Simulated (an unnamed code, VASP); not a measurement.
# ZnRe (Re-Zn stack, (111) layers): VASP beside the unnamed code, part 2 of 2

One calculation is typed for both programs; each brings its own data sets. How far apart do they land? The cell is taken from a series of runs on this material, whose earlier steps may have relaxed, scaled, displaced or heated it; both programs get it as it stands.

VASP 6.6.1 and the unnamed code.

So far: Starting point; VASP: zone-centre phonons, PBE.

### Step 3. The unnamed code: zone-centre phonons, PBE

Level of this step: the unnamed code beside VASP: Kohn-Sham DFT, plane waves, PBE (unnamed code).

The unnamed code runs on its PAW soft_1 files.

The same cell, functional, mesh and smearing now go to the unnamed code, which takes its cutoff from its data sets.

input.yaml reads:

```yaml
crystal:
  lattice:
    - [2.6284267277, 0.0, 0.0]
    - [-1.3142133638, 2.2762843181, 0.0]
    - [0.0, 0.0, 28.3331198725]
  atoms:
    - { symbol: Re, position: [0.0, 0.0, 0.1929430343] }
    - { symbol: Zn, position: [0.3333333333, 0.6666666667, 0.2752920228] }
  periodic: [true, true, false]
kpoints:
  mp_grid: { grid: [8, 8, 1] }
hamiltonian:
  xc: pbe
  pseudopotentials: { kind: paw, paw: { folder: soft_1 } }
scf:
  occupations: { method: methfessel_paxton, width: 0.2 }
output:
  eigenvalues: true
phonons:
  method: dfpt
  qmesh: [2, 2, 1]
  temperatures: { t_max: 1000, t_step: 50 }
  qpath:
    path:
      - [0.0, 0.0, 0.0]
      - [0.5, 0.0, 0.0]
      - [0.33333333, 0.33333333, 0.0]
      - [0.0, 0.0, 0.0]
    npoints: 10
```

Launch:

```sh
> dft run input.yaml --threads 4 --pin off --max-ram 12288MiB --backend cpu --events-out ev --progress --plain --runs-dir out
```

Numbers of over 12 decimals in the logs are rounded to 6 here.

Log:

```text
Engine: dft, aarch64-unknown-linux-gnu
Pseudopotentials: kind: paw
Pseudopotential: Re, paw, valence charge 15, recommended cutoff 420 eV (normal), soft_1/Re.paw
Pseudopotential: Zn, paw, valence charge 12, recommended cutoff 420 eV (normal), soft_1/Zn.paw
Functional definition: PBE
  parameter kappa = 0.804
  parameter beta = 0.066725
  exchange = pbe_x(kappa = kappa, mu = beta*pi^2/3)
  correlation = pbe_c(beta = beta)
Crystal: 2 atoms, lattice volume = 169.518 Å³
Basis set: ecut = 420 eV, 3425 PW (Γ), exchange–correlation on 36×36×384 points (8 copies of the dense FFT grid, shifted against one another)
Bands: 18, of which v1, the nominal top of the filled ones, is band 14 counted from 1 (13 counted from 0)
Symmetry: 6 space group operations
k-points: 10 of 64 (time reversal used)
Non-local potential: Re, projectors of the file, l = 0: 3, l = 1: 2, l = 2: 2, l = 3: 1
Non-local potential: Zn, projectors of the file, l = 0: 2, l = 1: 2, l = 2: 3, l = 3: 1
PAW form: soft (Blöchl's): semilocal exchange-correlation on the pseudo side does not see the compensation charge
PAW one-centre angular grid: Re, 590 points (default); XC on 64 Gauss nodes
PAW one-centre angular grid: Zn, 590 points (default); XC on 64 Gauss nodes
Initial density: superposition of atomic densities (neutral atoms: chi_scale 0, normalization atom)
Initial wavefunctions: pseudopotential atomic-orbital guess
Functional: x = pbe(κ = 0.804, μ = 0.219515), c = pbe(β = 0.066725)
SCF iter   1: F=—  HF=-14187.596727 eV  |F-HF|=—  |Δ(HF+E_count)|=         —  Δρ=3.30e-2  dr2=9.63e0  ethr=3.10e-3  ⟨swp⟩=14.8  Hψ=1866  notcnv=0
preconditioner: auto → LDOS  [metal: Δε(μ)=0.099 eV  Ē_g=8.004 eV  σ=0.200 eV  W_gap=0.37  n_scr=18 (ndim 8)  ℏωp=12.4 eV  f_vac=0.757  D(μ)=3.11/eV (n_scr^D=16)  β→1.0]
SCF iter   2: F=—  HF=-14186.755185 eV  |F-HF|=—  |Δ(HF+E_count)|=   8.42e-1  S|Δr|=    0.00e0  Δρ=2.07e-2  dr2=2.96e0  ethr=3.10e-3  ⟨swp⟩=3.9  Hψ=574  notcnv=0  defer=1
SCF iter   3: F=—  HF=-14186.987787 eV  |F-HF|=—  |Δ(HF+E_count)|=   2.33e-1  S|Δr|=    0.00e0  Δρ=3.31e-2  dr2=2.21e0  ethr=3.10e-3  ⟨swp⟩=3.6  Hψ=547  notcnv=0
SCF iter   4: F=—  HF=-14186.611893 eV  |F-HF|=—  |Δ(HF+E_count)|=   3.76e-1  S|Δr|=    0.00e0  Δρ=7.41e-3  dr2=1.80e-1  ethr=3.10e-3  ⟨swp⟩=3.0  Hψ=460  notcnv=0
SCF iter   5: F=—  HF=-14186.594123 eV  |F-HF|=—  |Δ(HF+E_count)|=   1.78e-2  S|Δr|=    0.00e0  Δρ=2.86e-3  dr2=3.63e-2  ethr=6.67e-4  ⟨swp⟩=2.9  Hψ=459  notcnv=0
SCF iter   6: F=—  HF=-14186.593029 eV  |F-HF|=—  |Δ(HF+E_count)|=   1.09e-3  S|Δr|=    0.00e0  Δρ=1.01e-3  dr2=6.74e-3  ethr=1.34e-4  ⟨swp⟩=2.9  Hψ=360  notcnv=0
SCF iter   7: F=—  HF=-14186.593150 eV  |F-HF|=—  |Δ(HF+E_count)|=   1.21e-4  S|Δr|=    0.00e0  Δρ=3.79e-4  dr2=2.56e-4  ethr=2.50e-5  ⟨swp⟩=2.2  Hψ=295  notcnv=0
SCF iter   8: F=—  HF=-14186.593376 eV  |F-HF|=—  |Δ(HF+E_count)|=   2.26e-4  S|Δr|=    0.00e0  Δρ=1.87e-4  dr2=5.96e-5  ethr=9.47e-7  ⟨swp⟩=3.4  Hψ=415  notcnv=0
SCF iter   9: F=—  HF=-14186.593367 eV  |F-HF|=—  |Δ(HF+E_count)|=   8.46e-6  S|Δr|=    0.00e0  Δρ=3.62e-5  dr2=1.01e-5  ethr=2.21e-7  ⟨swp⟩=3.3  Hψ=380  notcnv=0
SCF iter  10: F=—  HF=-14186.593371 eV  |F-HF|=—  |Δ(HF+E_count)|=   3.95e-6  S|Δr|=    0.00e0  Δρ=2.91e-5  dr2=9.87e-7  ethr=3.75e-8  ⟨swp⟩=3.1  Hψ=362  notcnv=0
SCF iter  11: F=—  HF=-14186.593373 eV  |F-HF|=—  |Δ(HF+E_count)|=   1.54e-6  S|Δr|=    0.00e0  Δρ=5.58e-6  dr2=4.09e-8  ethr=3.65e-9  ⟨swp⟩=3.7  Hψ=378  notcnv=0
SCF iter  12: F=—  HF=-14186.593373 eV  |F-HF|=—  |Δ(HF+E_count)|=   2.12e-8  S|Δr|=    0.00e0  Δρ=1.15e-6  dr2=2.53e-9  ethr=1.52e-10  ⟨swp⟩=3.2  Hψ=412  notcnv=0
SCF iter  13: F=—  HF=-14186.593373 eV  |F-HF|=—  |Δ(HF+E_count)|=   8.04e-9  S|Δr|=    0.00e0  Δρ=4.39e-7  dr2=2.31e-10  ethr=9.37e-12  ⟨swp⟩=3.5  Hψ=415  notcnv=0
SCF iter  14: F=—  HF=-14186.593373 eV  |F-HF|=—  |Δ(HF+E_count)|=   1.31e-9  S|Δr|=    0.00e0  Δρ=7.60e-8  dr2=2.06e-11  ethr=1.00e-12  ⟨swp⟩=3.9  Hψ=450  notcnv=0
SCF iter  15: F=-14186.593373 eV  HF=-14186.593373 eV  |F-HF|=2.91e-11  |Δ(HF+E_count)|=  3.49e-10  S|Δr|=    0.00e0  Δρ=2.61e-8  dr2=1.94e-12  ethr=1.00e-12  ⟨swp⟩=15.4  Hψ=1672  notcnv=0
SCF 1 converged in 15 iterations: F = -14186.593373 eV  dr2 = 1.94e-12
  greatest PAW one-centre occupation: 1.000 electrons in one spin orbital (limit 2), on the Re atom at site 0 (counted from 0), in its partial waves of l = 0
phonons: the bands overlap, so this run is a metal and interpolates without the dipole-dipole term. If the crystal is really an insulator or semiconductor, its LO-TO splitting is missing
NSCF: frozen V_eff on 10 k-points
WARN: eigensolver did not converge (k=1): 1 band(s) unlocked after 2 eigensolves, warm-restarted (20 sweeps on the last) at ethr=1.14e-12 eV (storage-precision floor; scheduled 1.00e-12 eV) (lowest unlocked band 17, counted from 0; max residual 5.89e-6 eV among the unlocked bands, 5.89e-6 eV over every band; other slots of this pass that fall short are told together in one closing line; warning suppressed until the next SCF loop or pass starts)
WARN: eigensolver did not converge in 4 slots of this pass, the one above among them; of largest residual over every band (k=6): 1 band(s) unlocked (lowest unlocked band 17, counted from 0; max residual 5.47e-5 eV among the unlocked bands, 5.47e-5 eV over every band); of lowest unlocked band (k=1): band 17
NSCF: frozen V_eff on 21 k-points
DFPT response loops at q = (0, 0, 0) (fractional): preconditioner auto → none (partly filled bands, converged f_vac=0.759); β = 0.50; Broyden in place of MSR1
NSCF: frozen V_eff on 42 k-points
DFPT response loops at q = (0, -0.5, 0) (fractional): mixed as the last ones told, above
SCF converged after 15 iterations
Stability not checked: this state was not tested for a lower state beside it, because cold or Methfessel-Paxton smearing, or corrected tetrahedra, fill the levels in a way that the test cannot read (fill_not_monotonic; see scf.lower_state_search)
Free energy (F): -14186.593373 eV
Harris-Foulkes:  -14186.593373 eV  (|F-HF|=2.91e-11)
Internal energy: -14186.582050 eV  (E = F + TS)
E sigma→0 (E₀):  -14186.590542 eV
Entropy (-TS):   -0.011322 eV (-5.661 meV/atom)
Fermi energy:    -5.185181 eV
--- Per-component energies (eV) ---
  E_band       = -653.758978
  E_kinetic    = 667.882175
  E_local      = -64983.078510  (includes V_loc(G=0)·N_el)
  E_nonlocal   = 899.197981
  E_hartree    = 31835.051519
  E_xc         = -433.093614
  E_vxc        = -338.591419  (∫ρ·V_xc dr)
  E_paw        = -10601.000680  (= ΣΔE_a)
  E_vpaw       = -569.271876  (= ΣTr[D̂ρ^β])
  E_aug_tail   = -0.000188  (compensation charges beyond the density's cutoff)
  E_ewald      = 28428.459268
  E_smearing   = -0.011322  (= −TS)
  E_closure    = 0.000000  (closes the sum)
  Σ components = -14186.593373   (vs F -14186.593373, Δ=0.00e0)
--- Band table (eV; the first three rows and the last of 10) ---
  k-point 0: bands = [... 10 lower, -11.4741, -7.6320, -6.6212, -6.6212, -5.7177, -2.8107, -2.8107, -0.9856]
  k-point 1: bands = [... 10 lower, -11.0489, -7.2737, -7.1237, -6.1872, -5.9453, -3.0313, -2.7064, -0.4794]
  k-point 2: bands = [... 10 lower, -10.1306, -7.3738, -7.2368, -6.0835, -4.0651, -3.5235, -1.7933, 0.8358]
  k-point 9: bands = [... 10 lower, -8.4872, -6.9179, -6.3377, -5.8605, -2.7477, -2.1069, 0.4434, 2.4850]
--- Phonons (Γ-DFPT): 4 representative perturbations + reference (Σ response iterations 18) ---
  ASR residual: 3.237e-5 → 0.000e0 eV/Å²; symmetrization residual: 1.687e-5 eV/Å²
  ASR residual per site (eV/Å²): 2.51e-5 3.24e-5
  Γ frequencies (cm⁻¹): 0.00 0.00 0.00 61.92 61.92 132.35
--- Phonons (arbitrary-q DFPT): 2 irreducible q on the 2×2×1 mesh ---
  q = [0.0000, 0.0000, 0.0000] (star 1, of the zone-centre solve; hermiticity 1.08e-5, symmetrization 2.97e-11): -0.00 -0.00 0.00 61.92 61.92 132.35
  q = [0.0000, -0.5000, 0.0000] (star 3, 6 solved perturbations on 21 of 64 k-point pairs; hermiticity 5.11e-7, symmetrization 9.67e-10): -102.45 -57.99 110.88 125.01 211.49 217.64
  sum rule: each row above includes the acoustic sum rule's correction from the zone centre's row sums; it moved no ω² by more than (0.37 cm⁻¹)²
  mesh force constants: q→R imaginary residual 1.69e-17; ASR residual 3.237e-5 → 0.000e0 eV/Å²; symmetrization residual 7.105e-15 eV/Å²
  interpolated dispersion: 31 rows × 6 modes
  density of states and harmonic sums: on the 28×28×1 q-mesh, interpolated from the force constants of a 2×2×1 supercell (no non-analytic term)
  largest difference from the sums on the solved wave vectors: F 8.12e-2 eV, S 1.21e-4 and C_V 4.06e-5 eV/K
  zero-point energy: 0.036898 eV/cell   skipped modes (ω ≤ 0): 144, of them read as no rigid motion or as one in doubt: 141 (1.783e0 modes/cell left out, lowest -102.45 cm⁻¹)   left out of the sums: 2.98e-1 of the cell's modes: C_V's classical limit lies that fraction below 3 k_B per atom; for a crystal, a wire or a layer, F and S can be off by more, and a phonons.interpolated_qmesh denser along its periods is the remedy for the sampling
```

It took 18 s on 4 threads of Arm Neoverse V2, shared host; peak memory 0.67 GiB.

### Step 4. Differences

Known differences besides the potentials themselves: the unnamed code cuts the interaction across the vacuum, VASP repeats the sheet without a dipole correction; VASP's run holds the zone centre alone; the data sets hold 27 valence electrons in the unnamed code (on its PAW soft_1 files) and 19 in VASP; the cutoff is 420 eV in the unnamed code and 600 eV in VASP. Total energies have different zeros and are not compared.

The two programs side by side:

```tsv
quantity	unnamed code	VASP	difference
optical mode 1 to 2 (cm⁻¹)	61.9	62.6	-1.14 %
optical mode 3 (cm⁻¹)	132.3	134.4	-1.52 %
```

Modes are paired by rising frequency, not by their patterns, so a pair may set unlike modes beside each other; they are those without the splitting of longitudinal modes. Where the cell holds vacuum, a pressure given here is an average over it and none of the material.

### Step 5. Outcome

- r.m.s. difference of the optical zone-centre modes, each program's sorted by frequency (zone-centre phonons, PBE): 1.3 cm⁻¹
- difference in optical mode 3 (zone-centre phonons, PBE): -1.5 %

**Reading.** The r.m.s. difference of the optical zone-centre modes, each program's sorted by frequency is 1.3 cm⁻¹ (zone-centre phonons, PBE). The data sets hold unlike numbers of valence electrons (27 in the unnamed code and 19 in VASP), so part of the differences may come from the potentials. Among the rows given in per cent, the largest difference of the zone-centre phonons, PBE pair is in optical mode 3, -1.5 %. Such differences can come from data sets, numerical settings and the points named under the comparisons, not from the functional's error against experiment.

[Lines on the potential files, build, host, timing and source positions are cut from VASP's logs without a mark.]

[Logs are printed without paths, hosts, clocks, repeated set-up lines and the standing remarks that a program may print on its own settings, such as how far it seeks lower states.]

[Hosts, paths, dates, database ids (printed as entryN), source tags and the programs' standing remarks are cut or masked in the printed files.]

[VASP runs that did not converge can be left out without a line of their own.]
